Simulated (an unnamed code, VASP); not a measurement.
# GeCl2 (1T-GeCl2, 1 layer): VASP beside the unnamed code, part 2 of 2

One calculation is typed for both programs; each brings its own data sets. How far apart do they land? Of the first pair: The structure shown is the start of the unnamed-code relaxation below; VASP solves that cell, so the two are compared at the walk's first step.

VASP 6.6.1 and the unnamed code.

So far: Starting point; the unnamed code: relaxation, PBE; VASP: single point, PBE, start cell, pair 1.

### 3. VASP: single point, PBE, start cell, pair 1 (continued)

Level of this step: PBE; plane waves and PAW (Cl, Ge_d) (VASP).

Numbers of over 12 decimals in the logs are rounded to 6 here.

From OUTCAR (step 3):

```text
ion  position               nearest neighbor table
   1  0.667  0.333  0.426-   3 2.18   3 2.18   3 2.18
   2  0.333  0.667  0.574-   3 2.18   3 2.18   3 2.18
   3  0.000  0.000  0.500-   1 2.18   1 2.18   1 2.18   2 2.18   2 2.18   2 2.18

  LATTYP: Found a hexagonal cell.
 ALAT       =     3.0385400000
 C/A-ratio  =     5.7884052867

 Subroutine GETGRP returns: Found 12 space group operations
 (whereof 12 operations were pure point group operations)

The static configuration has the point symmetry D_3d.

 Found     19 irreducible k-points:

   k-points           NKPTS =     19   k-points in BZ     NKDIM =     19   number of bands    NBANDS=     20

   dimension x,y,z NGX =    20 NGY =   20 NGZ =  120
   dimension x,y,z NGXF=    40 NGYF=   40 NGZF=  240

   ENCUT  =  410.0 eV  30.13 Ry    5.49 a.u.   5.02  5.02 29.04*2*pi/ulx,y,z

   NELECT =      28.0000    total number of electrons

 k-points in reciprocal lattice and weights: Automatic mesh
   0.00000000  0.00000000  0.00000000       0.007
   0.08333333  0.00000000  0.00000000       0.042
   0.16666667 -0.00000000  0.00000000       0.042
   0.25000000  0.00000000  0.00000000       0.042
   0.33333333  0.00000000  0.00000000       0.042
   0.41666667  0.00000000  0.00000000       0.042
   0.50000000  0.00000000  0.00000000       0.021
   0.08333333  0.08333333  0.00000000       0.042
   0.16666667  0.08333333  0.00000000       0.083
[...]
0.33333333  0.25000000  0.00000000       0.083
   0.33333333  0.33333333  0.00000000       0.014

 dipolmoment           0.000000      0.000000      0.000003 electrons x Angstroem

 average (electrostatic) potential at core
       1 -97.8854       2 -97.8853       3 -79.6327

 E-fermi :   2.2499

 k-point     1 :       0.0000    0.0000    0.0000
  band No.  band energies     occupation
    ...
     10      -4.2266      2.00000
     11      -4.2266      2.00000
     12      -4.0394      2.00000
     13      -4.0394      2.00000
     14       1.4163      2.00000
     15       2.5964      0.00195
     16       3.6014      0.00000
     17       3.6338      0.00000
     18       4.1070      0.00000
     19       4.1070      0.00000
    ...

 k-point     2 :       0.0833    0.0000    0.0000
  band No.  band energies     occupation
    ...
     10      -5.0753      2.00000
     11      -4.6140      2.00000
     12      -4.3891      2.00000
     13      -3.9018      2.00000
     14       1.6858      1.99997
     15       3.0537      0.00000
     16       3.4585      0.00000
     17       3.7634      0.00000
     18       4.1942      0.00000
     19       4.3563      0.00000
    ...

 k-point     3 :       0.1667   -0.0000    0.0000
  band No.  band energies     occupation
    ...
     10      -5.5567      2.00000
     11      -5.4369      2.00000
     12      -5.2133      2.00000
     13      -3.9359      2.00000
     14       1.5542      2.00000
     15       3.1754      0.00000
     16       3.9267      0.00000
     17       4.2920      0.00000
     18       4.8098      0.00000
     19       4.9164      0.00000
    ...

  Total       25.7137937     25.7137970     19.2062555     -0.0000000     -0.0000000      0.0000000
  in kB      292.9491704    292.9492081    218.8108330     -0.0000000     -0.0000000      0.0000000
  external PRESSURE =     268.2364038 kB  Pullay stress =       0.0000000 kB

  energy-cutoff  :      410.00
  volume of cell :      140.63
      direct lattice vectors                 reciprocal lattice vectors
     3.038540000  0.000000000  0.000000000     0.329105426  0.190009094  0.000000000
    -1.519270000  2.631453000  0.000000000     0.000000000  0.380018188  0.000000000
     0.000000000  0.000000000 17.588301000     0.000000000  0.000000000  0.056855975

 POSITION                                       TOTAL-FORCE (eV/Angst)
 -----------------------------------------------------------------------------------
      1.51927      0.87715      7.50000        -0.000000     -0.000000     -7.456137
     -0.00000      1.75430     10.08830         0.000000      0.000000      7.456137
      0.00000      0.00000      8.79415         0.000000      0.000000      0.000000
 -----------------------------------------------------------------------------------
    total drift:                               -0.000000      0.000000      0.000782

  FREE ENERGIE OF THE ION-ELECTRON SYSTEM (eV)
  ---------------------------------------------------
  free  energy   TOTEN  =        -3.8889918044 eV

  energy  without entropy=       -3.8889795650  energy(sigma->0) =       -3.88898568

 vacuum level on the upper side and lower side of the slab         4.232         4.232

 total charge
# of ion       s       p       d       tot
------------------------------------------
    1        1.627   3.616   0.000   5.243
    2        1.627   3.616   0.000   5.243
    3        1.486   1.139  10.328  12.953
--------------------------------------------------
tot          4.740   8.371  10.328  23.439

[... 3 further parts left out ...]
```

### 4. Side by side

Known differences besides the potentials themselves: the cutoff is 420 eV in the unnamed code and 410 eV in VASP. Total energies have different zeros and are not compared.

Forces (eV/Å; atoms numbered as in POSCAR):

```csv
atom,"unnamed code x, y, z","VASP x, y, z"
Cl1,"0.000, 0.000, -7.425","0.000, 0.000, -7.456"
Cl2,"0.000, 0.000, 7.425","0.000, 0.000, 7.456"
Ge3,"0.000, 0.000, 0.000","0.000, 0.000, 0.000"
```

The forces differ by 15 meV/Å r.m.s., which is 0.4 % of the r.m.s. force of 3.515 eV/Å (both taken over all components). Where the cell holds vacuum, a pressure given here is an average over it and none of the material.

### 5. The unnamed code: relaxation, PBE

This run makes the geometry at which the two programs are then compared.

The structure compared here is the end of the unnamed-code relaxation.

This is the run of step 2 again, met here at its other cell.

### 6. VASP: single point, PBE, cell relaxed in part, pair 2

The same cell, functional, mesh and smearing now go to VASP, with its own data sets.

The input, INCAR:

```
SYSTEM = GeCl2
PREC = Accurate
ENCUT = 500
EDIFF = 1E-06
NELM = 120
ISMEAR = -1
SIGMA = 0.05
LREAL = .FALSE.
ALGO = Normal
GGA = PE
NBANDS = 20
LORBIT = 11
LWAVE = .FALSE.
LCHARG = .FALSE.
ISIF = 2
LDIPOL = .TRUE.
IDIPOL = 3
DIPOL = 0.5 0.5 0.5
LVHAR = .TRUE.
LASPH = .TRUE.
GGA_COMPAT = .FALSE.
EFERMI = MIDGAP
NELMDL = -8
```

The input, POSCAR:

```
GeCl2
1.0
    3.9395093887      0.0000000000      0.0000000000
   -1.9697546944      3.4117152091      0.0000000000
    0.0000000000      0.0000000000     17.5883005154
Cl Ge
2 1
Direct
    0.6666666667      0.3333333333      0.4164251823
    0.3333333333      0.6666666667      0.5835746653
    0.0000000000      0.0000000000      0.5000001524
```

The input, KPOINTS:

```
Automatic mesh
0
Gamma
12 12 1
0 0 0
```

Potentials, in the order of the species: Cl and Ge_d (PBE family, release 64).

Command:

```bash
$ mpirun -np 1 vasp_std
```

The program printed:

```text
[... set-up lines as in an earlier step ...]
 entering main loop
       N       E                     dE             d eps       ncg     rms          rms(c)
DAV:   1     0.229953778265E+03    0.22995E+03   -0.12218E+04   844   0.142E+03
DAV:   2     0.267954699067E+02   -0.20316E+03   -0.19675E+03  1020   0.317E+02
DAV:   3    -0.951454937640E+01   -0.36310E+02   -0.36103E+02   972   0.129E+02
DAV:   4    -0.108709176510E+02   -0.13564E+01   -0.13513E+01   952   0.319E+01
[...]
DAV:  18    -0.104815768903E+02   -0.37948E-04   -0.99163E-06   736   0.131E-02    0.401E-03
DAV:  19    -0.104815820366E+02   -0.51463E-05   -0.13407E-06   832   0.581E-03    0.643E-04
DAV:  20    -0.104815827667E+02   -0.73015E-06   -0.49195E-07   772   0.318E-03
   1 F= -.10481583E+02 E0= -.10481583E+02  d E =-.121511E-11
```

Hardware: 1 MPI rank of Intel Xeon Platinum 8375C at 2.90GHz (Ice Lake), shared host.

OUTCAR, selected parts (step 6):

```text
  Total       -0.0415544     -0.0415544     -0.0303503      0.0000000      0.0000000     -0.0000000
  in kB       -0.2816362     -0.2816362     -0.2057001      0.0000000      0.0000000     -0.0000000
  external PRESSURE =      -0.2563242 kB  Pullay stress =       0.0000000 kB

 POSITION                                       TOTAL-FORCE (eV/Angst)
 -----------------------------------------------------------------------------------
      1.96975      1.13724      7.32421         0.000000      0.000000     -0.004385
     -0.00000      2.27448     10.26409        -0.000000      0.000000      0.004385
      0.00000      0.00000      8.79415        -0.000000      0.000000     -0.000000
 -----------------------------------------------------------------------------------
    total drift:                                0.000000      0.000000      0.000792

  FREE ENERGIE OF THE ION-ELECTRON SYSTEM (eV)
  ---------------------------------------------------
  free  energy   TOTEN  =       -10.4815827667 eV

  energy  without entropy=      -10.4815827667  energy(sigma->0) =      -10.48158277

[... 1 part as in an earlier step ...]

[... 2 further parts left out ...]
[key lines of the parts left out:]
E-fermi :  -3.0255
```

### 7. Differences

What differs besides the data sets and the points named for the pairs above, as far as they apply: the cutoff is 420 eV in the unnamed code and 500 eV in VASP; the unnamed code's pressure holds a Pulay correction, VASP's none. Total energies have different zeros and are not compared.

The two programs side by side:

```csv
quantity,unnamed code,VASP,difference
pressure (GPa),0.00,-0.03,+0.03
gap on the k mesh (eV),2.615,2.618,-0.003
```

The largest component of a force difference here is 3 meV/Å. A gap on the mesh is an upper bound, since the band edges may lie between its points. Where the cell holds vacuum, a pressure given here is an average over it and none of the material.

### 8. Outcome

```json
{
 "r.m.s. force difference (single point, PBE, start cell, pair 1)": "0.42 % of the r.m.s. force",
 "difference in gap on the k mesh (single point, PBE, cell relaxed in part, pair 2)": "-0.0026 eV"
}
```

What this shows: The r.m.s. force difference is 0.42 % of the r.m.s. force (single point, PBE, start cell, pair 1), within the 3 % picked in this series as the mark of a large difference. How closely two codes agree says nothing of how well the functional describes the real material.

[Lines on the potential files, build, host, timing and source positions are cut from VASP's logs without a mark.]

[Logs are printed without paths, hosts, clocks, repeated set-up lines and the standing remarks that a program may print on its own settings, such as how far it seeks lower states.]

[Hosts, paths, dates, database ids (printed as entryN), source tags and the programs' standing remarks are cut or masked in the printed files.]

[VASP runs that did not converge can be left out without a line of their own.]
